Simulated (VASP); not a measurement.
# InIr3N (Pm-3m) in VASP: relaxation of cell and atoms with PBEsol

Aim: the relaxation of cell and atoms of InIr3N with PBEsol.

Program: VASP 6.6.1. These are calculated values, not measurements. Logs are shortened: lines on timing, memory, paths and dates and some standing lists are left out, and cuts for length are marked.

### 1 The cell of the first run

The structure is cubic, space group Pm-3m (No. 221). Conventional cell: a = 3.970 Å, b = 3.970 Å, c = 3.970 Å, α = 90.00°, β = 90.00°, γ = 90.00°. In (site symmetry m-3m) has 12 Ir at 2.81 Å and 8 N at 3.44 Å within 3.7 Å. Within 2.6 Å of N (site symmetry m-3m) lie 6 Ir at 1.99 Å. Ir (site symmetry 4/mmm) has 2 N at 1.99 Å within 2.6 Å.

### 2 Relaxation of cell and atoms, PBEsol

File INCAR:

```
SYSTEM = InIr3N
PREC = Accurate
ENCUT = 600
EDIFF = 1E-7
ISMEAR = 0
SIGMA = 0.05
LREAL = .FALSE.
LASPH = .TRUE.
NELM = 120
ALGO = Normal
ISIF = 3
LWAVE = .FALSE.
LCHARG = .FALSE.
GGA = PS
IBRION = 2
NSW = 60
EDIFFG = -0.03
GGA_COMPAT = .FALSE.
NELMIN = 4
```

File KPOINTS:

```
Automatic mesh
0
G
  5 5 5
  0 0 0
```

File POSCAR:

```
InIr3N
1.0
    3.9700000000      0.0000000000      0.0000000000
    0.0000000000      3.9700000000      0.0000000000
    0.0000000000      0.0000000000      3.9700000000
In N Ir
1 1 3
Direct
    0.0000000000      0.0000000000      0.0000000000
    0.5000000000      0.5000000000      0.5000000000
    0.5000000000      0.5000000000      0.0000000000
    0.0000000000      0.5000000000      0.5000000000
    0.5000000000      0.0000000000      0.5000000000
```

Potentials or basis: VASP PAW PBE potentials, release 64 (In_d, N, Ir_sv_GW).

Run with:

```console
$ cat potpaw_PBE.64/In_d/POTCAR potpaw_PBE.64/N/POTCAR potpaw_PBE.64/Ir_sv_GW/POTCAR > POTCAR
$ mpirun -np 1 vasp_std > vasp.out
```

OUTCAR:

```text
SYSTEM = InIr3N
   PREC = Accurate
   ENCUT = 600
   EDIFF = 1E-7
   ISMEAR = 0
   LREAL = .FALSE.
   LASPH = .TRUE.
   NELM = 120
   ISIF = 3
   GGA = PS
   IBRION = 2
   NSW = 60
   EDIFFG = -0.03
   NELMIN = 4

 ion  position               nearest neighbor table
   1  0.000  0.000  0.000-   3 2.81   4 2.81   5 2.81   4 2.81   5 2.81   3 2.81   4 2.81   4 2.81
                             3 2.81   5 2.81   5 2.81   3 2.81
   2  0.500  0.500  0.500-   3 1.99   4 1.99   5 1.99   3 1.99   5 1.99   4 1.99
   3  0.500  0.500  0.000-   2 1.99   2 1.99   4 2.81   5 2.81   1 2.81   4 2.81   5 2.81   1 2.81
                             5 2.81   5 2.81   1 2.81   4 2.81   4 2.81   1 2.81
   4  0.000  0.500  0.500-   2 1.99   2 1.99   3 2.81   5 2.81   1 2.81   3 2.81   1 2.81   5 2.81
                             1 2.81   1 2.81   3 2.81   5 2.81   3 2.81   5 2.81
   5  0.500  0.000  0.500-   2 1.99   2 1.99   3 2.81   4 2.81   1 2.81   3 2.81   1 2.81   3 2.81
                             4 2.81   3 2.81   1 2.81   4 2.81   1 2.81   4 2.81

  LATTYP: Found a simple cubic cell.
 ALAT       =     3.9700000000

  Lattice vectors:

 A1 = (   3.9700000000,   0.0000000000,   0.0000000000)
 A2 = (   0.0000000000,   3.9700000000,   0.0000000000)
 A3 = (   0.0000000000,   0.0000000000,   3.9700000000)

Analysis of symmetry for initial positions (statically):
=====================================================================
 Subroutine PRICEL returns:
 Original cell was already a primitive cell.

 Routine SETGRP: Setting up the symmetry group for a
 simple cubic supercell.

 Subroutine GETGRP returns: Found 48 space group operations
 (whereof 48 operations were pure point group operations)
 out of a pool of 48 trial point group operations.

The static configuration has the point symmetry O_h .

Analysis of symmetry for dynamics (positions and initial velocities):
=====================================================================
 Subroutine PRICEL returns:
 Original cell was already a primitive cell.

 Routine SETGRP: Setting up the symmetry group for a
 simple cubic supercell.

 Subroutine GETGRP returns: Found 48 space group operations
 (whereof 48 operations were pure point group operations)
 out of a pool of 48 trial point group operations.

The dynamic configuration has the point symmetry O_h .

 Subroutine INISYM returns: Found 48 space group operations
 (whereof 48 operations are pure point group operations),
 and found     1 'primitive' translations

----------------------------------------------------------------------------------------

                                     Primitive cell

  volume of cell :      62.5708

  direct lattice vectors                    reciprocal lattice vectors
     3.970000000  0.000000000  0.000000000     0.251889169  0.000000000  0.000000000
     0.000000000  3.970000000  0.000000000     0.000000000  0.251889169  0.000000000
     0.000000000  0.000000000  3.970000000     0.000000000  0.000000000  0.251889169

  length of vectors
     3.970000000  3.970000000  3.970000000     0.251889169  0.251889169  0.251889169

  position of ions in fractional coordinates (direct lattice)
     0.000000000  0.000000000  0.000000000
     0.500000000  0.500000000  0.500000000
     0.500000000  0.500000000  0.000000000
     0.000000000  0.500000000  0.500000000
     0.500000000  0.000000000  0.500000000

  ion indices of the primitive-cell ions
   primitive index   ion index
                 1           1
                 2           2
                 3           3
                 4           4
                 5           5

----------------------------------------------------------------------------------------

 KPOINTS: Automatic mesh

Automatic generation of k-mesh.
 Grid dimensions read from file:
 generate k-points for:    5    5    5

 Generating k-lattice:

  Cartesian coordinates                     Fractional coordinates (reciprocal lattice)
     0.050377834  0.000000000  0.000000000     0.200000000  0.000000000  0.000000000
     0.000000000  0.050377834  0.000000000     0.000000000  0.200000000  0.000000000
     0.000000000  0.000000000  0.050377834     0.000000000  0.000000000  0.200000000

  Length of vectors
     0.050377834  0.050377834  0.050377834

  Shift w.r.t. Gamma in fractional coordinates (k-lattice)
     0.000000000  0.000000000  0.000000000

 Subroutine IBZKPT returns following result:
 ===========================================

 Found     10 irreducible k-points:

 Following reciprocal coordinates:
            Coordinates               Weight
  0.000000  0.000000  0.000000      1.000000
  0.200000  0.000000  0.000000      6.000000
  0.400000  0.000000  0.000000      6.000000
  0.200000  0.200000  0.000000     12.000000
  0.400000  0.200000  0.000000     24.000000
  0.400000  0.400000  0.000000     12.000000
  0.200000  0.200000  0.200000      8.000000
  0.400000  0.200000  0.200000     24.000000
  0.400000  0.400000  0.200000     24.000000
  0.400000  0.400000  0.400000      8.000000
   k-points           NKPTS =     10   k-points in BZ     NKDIM =     10   number of bands    NBANDS=     41
   number of dos      NEDOS =    301   number of ions     NIONS =      5
   total plane-waves  NPLWV =  32768
   dimension x,y,z NGX =    32 NGY =   32 NGZ =   32
   dimension x,y,z NGXF=    64 NGYF=   64 NGZF=   64
   ions per type =               1   1   3
   NGX,Y,Z   is equivalent  to a cutoff of  13.40, 13.40, 13.40 a.u.
   NGXF,Y,Z  is equivalent  to a cutoff of  26.80, 26.80, 26.80 a.u.
 SYSTEM =  InIr3N
   PREC   = accura    normal or accurate (medium, high low for compatibility)
   ISTART =      0    job   : 0-new  1-cont  2-samecut
   ICHARG =      2    charge: 1-file 2-atom 10-const
   ISPIN  =      1    spin polarized calculation?
   LNONCOLLINEAR =      F non collinear calculations
   LSORBIT =      F    spin-orbit coupling
   LASPH  =      T    aspherical Exc in radial PAW
   ENCUT  =  600.0 eV  44.10 Ry    6.64 a.u.   7.93  7.93  7.93*2*pi/ulx,y,z
   NELM   =    120;   NELMIN=  4; NELMDL= -5     # of ELM steps
   EDIFF  = 0.1E-06   stopping-criterion for ELM
   LREAL  =      F    real-space projection
   EDIFFG = -.3E-01   stopping-criterion for IOM
   NSW    =     60    number of steps for IOM
   IBRION =      2    ionic relax: 0-MD 1-quasi-New 2-CG
   NFREE  =      1    steps in history (QN), initial steepest desc. (CG)
   ISIF   =      3    stress and relaxation
   ISYM   =      2    0-nonsym 1-usesym 2-fastsym
   POTIM  = 0.5000    time-step for ionic-motion
   TEBEG  =    0.0;   TEEND  =   0.0 temperature during run
   PSTRESS=    0.0 pullay stress
   NELECT =      69.0000    total number of electrons
   NUPDOWN=      -1.0000    fix difference up-down
   EMIN   =  10.00;   EMAX   =-10.00  energy-range for DOS
   EFERMI =   0.00;   METHOD = LEGACY
   ISMEAR =     0;   SIGMA  =   0.05  broadening in eV -4-tet -1-fermi 0-gaus
   EFERMI_NEDOS =   21; number of points for ismear=-14 and -15
   IALGO  =     38    algorithm
   IMIX   =      4    mixing-type and parameters
     AMIX     =   0.40;   BMIX     =  1.00
     AMIX_MAG =   1.60;   BMIX_MAG =  1.00
  volume/ion in A,a.u.               =      12.51        84.45
  Fermi-wavevector in a.u.,A,eV,Ry     =   1.691352  3.196192 38.921803  2.860672
  Thomas-Fermi vector in A             =   2.773134
   LORBIT       =      0    0 simple, 1 ext, 2 COOP (PROOUT), +10 PAW based schemes
   GGA     = PS    functional components
   LHFCALC =     F    Hartree Fock is set to
   AEXX    =    0.0000 exact exchange contribution
   IVDW    =     0    specifies the selected vdW correction
   LEPSILON=     F    determine dielectric tensor
   LRPA    =     F    only Hartree local field effects (RPA)
 conjugate gradient relaxation of ions
 non-spin polarized calculation
 Gauss-broadening in eV      SIGMA  =   0.05
  energy-cutoff  :      600.00
  volume of cell :       62.57
 maximum number of plane-waves:      2103
 NGX is ok and might be reduce to    32
   NGX = 15   NGY = 15   NGZ = 15

--------------------------------------- Ionic step        1  -------------------------------------------

 number of electron      69.0000008 magnetization

 Free energy of the ion-electron system (eV)
  ---------------------------------------------------
  ext. energy  EPLUGINS =         0.00000000
  ---------------------------------------------------
  free energy    TOTEN  =       -39.57684742 eV

  energy without entropy =      -39.56652852  energy(sigma->0) =      -39.57168797

------------------------ aborting loop because EDIFF is reached ----------------------------------------

  FORCE on cell =-STRESS in cart. coord.  units (eV):
  Direction    XX          YY          ZZ          XY          YZ          ZX
  --------------------------------------------------------------------------------------
  -------------------------------------------------------------------------------------
  Total       13.9678357     13.9678357     13.9678357      0.0000000      0.0000000      0.0000000
  in kB      357.6581955    357.6581955    357.6581955      0.0000000      0.0000000      0.0000000
  external PRESSURE =     357.6581955 kB  Pullay stress =       0.0000000 kB
[... 24 lines left out ...]
  energy  without entropy=      -39.5665285234  energy(sigma->0) =      -39.57168797

--------------------------------------- Ionic step        2  -------------------------------------------

 number of electron      69.0000016 magnetization

 E-fermi :   7.4545     XC(G=0): -12.0355

 val. band max:        7.4252564421   @ k =   0.4000   0.4000   0.0000
 cond. band min:       7.4747220763   @ k =   0.2000   0.2000   0.0000
 fundamental gap:      0.0494656342
 Fermi energy:         7.4544679678

 k-point     1 :       0.0000    0.0000    0.0000
  band No.  band energies     occupation
      1     -84.4428      2.00000
      2     -84.4368      2.00000
      3     -84.4368      2.00000
      4     -41.6495      2.00000
      5     -41.6495      2.00000
      6     -41.6495      2.00000
[... 543 lines left out ...]
  energy  without entropy=      -40.2437052045  energy(sigma->0) =      -40.24845360

--------------------------------------- Ionic step        5  -------------------------------------------

 number of electron      68.9999983 magnetization

 Free energy of the ion-electron system (eV)
  ---------------------------------------------------
  ext. energy  EPLUGINS =         0.00000000
  ---------------------------------------------------
  free energy    TOTEN  =       -40.25336749 eV

  energy without entropy =      -40.24385355  energy(sigma->0) =      -40.24861052

 E-fermi :  11.8238     XC(G=0): -13.6488

 val. band max:       11.7791971434   @ k =   0.4000   0.2000   0.0000
 cond. band min:      11.8299364841   @ k =   0.2000   0.2000   0.0000
 fundamental gap:      0.0507393406
 Fermi energy:        11.8237647863

 k-point     1 :       0.0000    0.0000    0.0000
  band No.  band energies     occupation
      1     -80.8203      2.00000
      2     -80.7929      2.00000
      3     -80.7929      2.00000
      4     -38.1396      2.00000
      5     -38.1396      2.00000
      6     -38.1396      2.00000
[... 461 lines left out ...]
  FREE ENERGIE OF THE ION-ELECTRON SYSTEM (eV)
  ---------------------------------------------------
  free  energy   TOTEN  =       -40.2533674882 eV

  energy  without entropy=      -40.2438535539  energy(sigma->0) =      -40.24861052

 reached required accuracy - stopping structural energy minimisation
```

Run time: 83 s. Hardware: 1 thread of Intel Xeon 6975P-C (Granite Rapids), shared host; peak memory 0.21 GiB.

Results:

```
Free energy                           : -40.2534 eV
Relaxed volume                        : 13.85 Å³/atom
Relaxed cell                          : a = 4.106 Å, b = 4.106 Å, c = 4.106 Å, α = 90.00°, β = 90.00°, γ = 90.00°
Space group after relaxing (to 0.1 Å) : Pm-3m (No. 221)
Pressure after relaxing               : 0.1 GPa
Band gap on the k mesh                : zero (an odd number of electrons rules out a gap without spin polarisation)
```

Final structure:
```cif
data_structure
_symmetry_space_group_name_H-M 'P 1'
_symmetry_Int_Tables_number 1
_cell_length_a 4.1062
_cell_length_b 4.1062
_cell_length_c 4.1062
_cell_angle_alpha 90.000
_cell_angle_beta 90.000
_cell_angle_gamma 90.000
_cell_volume 69.23
loop_
_atom_site_label
_atom_site_type_symbol
_atom_site_fract_x
_atom_site_fract_y
_atom_site_fract_z
_atom_site_occupancy
In1 In 0.00000 0.00000 0.00000 1
N1 N 0.50000 0.50000 0.50000 1
Ir1 Ir 0.50000 0.50000 0.00000 1
Ir2 Ir 0.00000 0.50000 0.50000 1
Ir3 Ir 0.50000 0.00000 0.50000 1
```

Caveat: the PAW data sets were made with another functional, which shifts forces and pressure a little; spin-orbit coupling is left out, which moves the levels of the heavy elements.
